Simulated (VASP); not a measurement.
Method: optB86b-vdW, VASP's PBE PAW potentials (set 64) (plane waves; VASP).

VASP ran on this input.

### KPOINTS
```
k-points along high-symmetry lines
15
Line-mode
Reciprocal
  0.000000   0.000000   0.000000 ! GAMMA
  0.500000  -0.500000   0.500000 ! H

  0.500000  -0.500000   0.500000 ! H
  0.000000   0.000000   0.500000 ! N

  0.000000   0.000000   0.500000 ! N
  0.000000   0.000000   0.000000 ! GAMMA

  0.000000   0.000000   0.000000 ! GAMMA
  0.250000   0.250000   0.250000 ! P

  0.250000   0.250000   0.250000 ! P
  0.500000  -0.500000   0.500000 ! H

  0.250000   0.250000   0.250000 ! P
  0.000000   0.000000   0.500000 ! N
```

**INCAR**
```
! general
SYSTEM    =  W
PREC      =  Accurate
ENCUT     =  520   ! plane-wave cut-off (eV)
LREAL     =  .False.   ! projection in real space or not
LASPH     =  .True.
ICHARG    =  11

! electronic loop
EDIFF     =  1E-7
NELM      =  100   ! most electronic steps
ALGO      =  Normal
LMAXMIX   =  6   ! l cut-off of mixed one-centre charges

! smearing
ISMEAR    =  0
SIGMA     =  0.05   ! width (eV)

! functional
GGA       =  MK
LUSE_VDW  =  .True.
AGGAC     =  0.0
PARAM1    =  0.1234
PARAM2    =  1.0

! output
LWAVE     =  .False.
LCHARG    =  .False.
LORBIT    =  11
```

POSCAR:
```
W
1
   -1.5859237444     1.5859237444     1.5859237444
    1.5859237444    -1.5859237444     1.5859237444
    1.5859237444     1.5859237444    -1.5859237444
W
1
Direct
  0.0000000000   0.0000000000   0.0000000000
```

POTCAR, in this order: W_sv (PBE.64 set). Program: vasp_std. Read from the step before: CHGCAR.

Output

OUTCAR:
```
 ion  position               nearest neighbor table
   1  0.000  0.000  0.000-
  LATTYP: Found a body centered cubic cell.
 ALAT       =     3.1718474888
 Subroutine PRICEL returns:
 Original cell was already a primitive cell.
 Subroutine GETGRP returns: Found 48 space group operations
The static configuration has the point symmetry O_h .
The dynamic configuration has the point symmetry O_h .
 Subroutine INISYM returns: Found 48 space group operations
   k-points           NKPTS =     90   k-points in BZ     NKDIM =     90   number of bands    NBANDS=     11
   number of dos      NEDOS =    301   number of ions     NIONS =      1
   total plane-waves  NPLWV =   8000
   dimension x,y,z NGX =    20 NGY =   20 NGZ =   20
   dimension x,y,z NGXF=    40 NGYF=   40 NGZF=   40
   ions per type =               1
   PREC   = accura    normal or accurate (medium, high low for compatibility)
   ISTART =      0    job   : 0-new  1-cont  2-samecut
   ICHARG =     11    charge: 1-file 2-atom 10-const
   ISPIN  =      1    spin polarized calculation?
   LNONCOLLINEAR =      F non collinear calculations
   LSORBIT =      F    spin-orbit coupling
   INIWAV =      1    electr: 0-lowe 1-rand  2-diag
   ENCUT  =  520.0 eV  38.22 Ry    6.18 a.u.   5.11  5.11  5.11*2*pi/ulx,y,z
   NELM   =    100;   NELMIN=  2; NELMDL= -5     # of ELM steps
   EDIFF  = 0.1E-06   stopping-criterion for ELM
   LREAL  =      F    real-space projection
   NLSPLINE    = F    spline interpolate recip. space projectors
   LMAXMIX     =    6 max onsite mixed and CHGCAR
   VOSKOWN=      0    Vosko Wilk Nusair interpolation
   EDIFFG = 0.1E-05   stopping-criterion for IOM
   NSW    =      0    number of steps for IOM
   NBLOCK =      1;   KBLOCK =      1    inner block; outer block
   IBRION =     -1    ionic relax: 0-MD 1-quasi-New 2-CG
   NFREE  =      0    steps in history (QN), initial steepest desc. (CG)
   ISIF   =      2    stress and relaxation
   ISYM   =      2    0-nonsym 1-usesym 2-fastsym
   TEIN   =    0.0    initial temperature
   TEBEG  =    0.0;   TEEND  =   0.0 temperature during run
   SMASS  =  -3.00    Nose mass-parameter (am)
...
```

OSZICAR:
```
       N       E                     dE             d eps       ncg     rms          rms(c)
DAV:   1     0.822834358388E+02    0.82283E+02   -0.80507E+03  1983   0.146E+03
DAV:   2    -0.896926302847E+01   -0.91253E+02   -0.87837E+02  2141   0.339E+02
DAV:   3    -0.105420692590E+02   -0.15728E+01   -0.15496E+01  2196   0.432E+01
DAV:   4    -0.105504428544E+02   -0.83736E-02   -0.83730E-02  2162   0.355E+00
DAV:   5    -0.105505207488E+02   -0.77894E-04   -0.77894E-04  2203   0.336E-01
DAV:   6    -0.105505222387E+02   -0.14899E-05   -0.14913E-05  2225   0.442E-02
DAV:   7    -0.105505222764E+02   -0.37735E-07   -0.36101E-07  2196   0.629E-03
   1 F= -.10550522E+02 E0= -.10550236E+02  d E =-.572412E-03
```

**OUTCAR**
```
 val. band max:       11.4454020417   @ k =   0.1786  -0.1786   0.5000

 cond. band min:      11.5101033306   @ k =   0.0536   0.0536   0.4464



 k-point     1 :       0.0000    0.0000    0.0000
  band No.  band energies     occupation
      1     -62.9617      2.00000
      2     -26.5250      2.00000
      3     -26.5250      2.00000
      4     -26.5250      2.00000
      5       1.6741      2.00000
      6      10.0044      2.00000
      7      10.0044      2.00000
      8      10.0044      2.00000
      9      13.4696      0.00000
     10      13.4696      0.00000
     11      25.8145      0.00000

 k-point     2 :       0.0357   -0.0357    0.0357
  band No.  band energies     occupation
      1     -62.9585      2.00000
      2     -26.5486      2.00000
      3     -26.5357      2.00000
      4     -26.5357      2.00000
      5       1.7976      2.00000
      6       9.9914      2.00000
      7       9.9914      2.00000
      8      10.0608      2.00000
      9      13.2787      0.00000
     10      13.5342      0.00000
     11      26.0210      0.00000

 k-point     3 :       0.0714   -0.0714    0.0714
  band No.  band energies     occupation
      1     -62.9490      2.00000
      2     -26.6159      2.00000
      3     -26.5673      2.00000
      4     -26.5673      2.00000
      5       2.1600      2.00000
      6       9.9635      2.00000
      7       9.9635      2.00000
      8      10.2291      2.00000
      9      12.7531      0.00000
     10      13.7195      0.00000
     11      26.5960      0.00000

 k-point     4 :       0.1071   -0.1071    0.1071
  band No.  band energies     occupation
      1     -62.9339      2.00000
      2     -26.7178      2.00000
      3     -26.6185      2.00000
      4     -26.6185      2.00000
      5       2.7374      2.00000
      6       9.9491      2.00000
      7       9.9491      2.00000
      8      10.5065      2.00000
      9      11.9984      0.00000
     10      13.9978      0.00000
...
```

The density is held fixed in this step, so its total energy and stress have no physical meaning. Unless said otherwise, spin-orbit coupling is left out, though it shifts the bands of the heavy elements here.

The crystal is W in the bcc structure, a metal. The "val. band max" and "cond. band min" in the output are only the highest filled and lowest empty levels among the sampled points of the path, so the space between them is no band gap. The occupations also come from these points alone, not from a full mesh. It was relaxed first.
